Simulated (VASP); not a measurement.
These are PBE GGA, VASP's PBE PAW potentials (set 64) (plane waves; VASP) values and carry that method's errors.

The input files of a VASP run:

POSCAR:
```
Te2Mo
17.6166290
  0.2014700123   0.0000000000   0.0000000000
 -0.1007350061   0.1744781699   0.0000000000
  0.0000000000   0.0000000000   0.9999999734
Te Mo
2 1
Cart
 -0.0000001007   0.1163188381   0.8972624478
 -0.0000001007   0.1163188381   0.1027375257
  0.2014700123   0.0000000000   0.9999999734
```

**INCAR**
```
ALGO  =  Normal
EDIFF  =  1E-6
ENCUT  =  400
GGA  =  PE
ISMEAR  =  0
LASPH  =  .True.
LCHARG  =  .False.
LMAXMIX  =  4
LREAL  =  .False.
LWAVE  =  .True.
NELM  =  100
PREC  =  Accurate
SIGMA  =  0.05
SYSTEM  =  Te2Mo
```

### KPOINTS
```
Automatic mesh
0
Gamma
6 6 1
0 0 0
```

POTCAR, in this order: Te Mo_sv (PBE.64 set). Program: vasp_std.

What VASP printed:

**OSZICAR**
```
       N       E                     dE             d eps       ncg     rms          rms(c)
DAV:   1     0.137378312732E+03    0.13738E+03   -0.10467E+04   326   0.102E+03
DAV:   2    -0.958653550809E+01   -0.14696E+03   -0.14460E+03   327   0.239E+02
DAV:   3    -0.185197089352E+02   -0.89332E+01   -0.89001E+01   353   0.515E+01
DAV:   4    -0.186997516682E+02   -0.18004E+00   -0.17987E+00   347   0.748E+00
DAV:   5    -0.187016255732E+02   -0.18739E-02   -0.18711E-02   346   0.789E-01    0.147E+01
DAV:   6    -0.183241901399E+02    0.37744E+00   -0.53938E+00   266   0.140E+01    0.621E+00
DAV:   7    -0.182814479827E+02    0.42742E-01   -0.54720E+00   255   0.116E+01    0.453E+00
DAV:   8    -0.180257122848E+02    0.25574E+00   -0.12768E+00   262   0.626E+00    0.151E+00
DAV:   9    -0.180268063779E+02   -0.10941E-02   -0.10984E-01   289   0.193E+00    0.737E-01
DAV:  10    -0.180214331426E+02    0.53732E-02   -0.24375E-02   269   0.958E-01    0.236E-01
DAV:  11    -0.180210839665E+02    0.34918E-03   -0.16271E-03   316   0.264E-01    0.843E-02
DAV:  12    -0.180210742831E+02    0.96834E-05   -0.11073E-04   313   0.617E-02    0.519E-02
DAV:  13    -0.180209155948E+02    0.15869E-03   -0.50805E-04   292   0.112E-01    0.428E-02
DAV:  14    -0.180209432908E+02   -0.27696E-04   -0.21036E-05   297   0.203E-02    0.271E-02
DAV:  15    -0.180209625953E+02   -0.19304E-04   -0.37510E-05   251   0.341E-02    0.736E-03
DAV:  16    -0.180209874590E+02   -0.24864E-04   -0.65842E-06   266   0.984E-03    0.471E-03
DAV:  17    -0.180210474383E+02   -0.59979E-04   -0.41312E-06   256   0.717E-03    0.254E-03
DAV:  18    -0.180210871701E+02   -0.39732E-04   -0.17210E-06   206   0.382E-03    0.133E-03
DAV:  19    -0.180210989088E+02   -0.11739E-04   -0.52206E-07   207   0.230E-03    0.640E-04
DAV:  20    -0.180211018383E+02   -0.29295E-05   -0.12136E-07   158   0.122E-03    0.204E-04
DAV:  21    -0.180211026089E+02   -0.77063E-06   -0.36119E-08   130   0.526E-04
   1 F= -.18021103E+02 E0= -.18021103E+02  d E =-.111425E-30
```

### OUTCAR
```
------------------------ aborting loop because EDIFF is reached ----------------------------------------
  FORCE on cell =-STRESS in cart. coord.  units (eV):
  Direction    XX          YY          ZZ          XY          YZ          ZX
  --------------------------------------------------------------------------------------
  Total        0.0108968      0.0108968     -0.0355228      0.0000000      0.0000000      0.0000000
  in kB        0.0908425      0.0908425     -0.2961402      0.0000000      0.0000000      0.0000000
  external PRESSURE =      -0.0381517 kB  Pullay stress =       0.0000000 kB
  volume of cell :      192.19
      direct lattice vectors                 reciprocal lattice vectors
     3.549222461  0.000000000  0.000000000     0.281751852  0.162669488  0.000000000
    -1.774611230  3.073717188  0.000000000     0.000000000  0.325338975  0.000000000
     0.000000000  0.000000000 17.616628532     0.000000000  0.000000000  0.056764551
 POSITION                                       TOTAL-FORCE (eV/Angst)
 -----------------------------------------------------------------------------------
     -0.00000      2.04915     15.80674         0.000000     -0.000000     -0.020591
     -0.00000      2.04915      1.80989         0.000000     -0.000000      0.020591
      0.00000      0.00000      0.00000        -0.000000      0.000000      0.000000
 -----------------------------------------------------------------------------------
    total drift:                                0.000926     -0.000528      0.000000
  FREE ENERGIE OF THE ION-ELECTRON SYSTEM (eV)
  ---------------------------------------------------
  free  energy   TOTEN  =       -18.0211026089 eV

  energy  without entropy=      -18.0211026089  energy(sigma->0) =      -18.02110261
```
(Selected blocks of OUTCAR.)

The cell holds a wide vacuum, so values per volume refer to the whole cell.

The cell is a sheet with vacuum, built from a database entry that may be metastable or hypothetical.
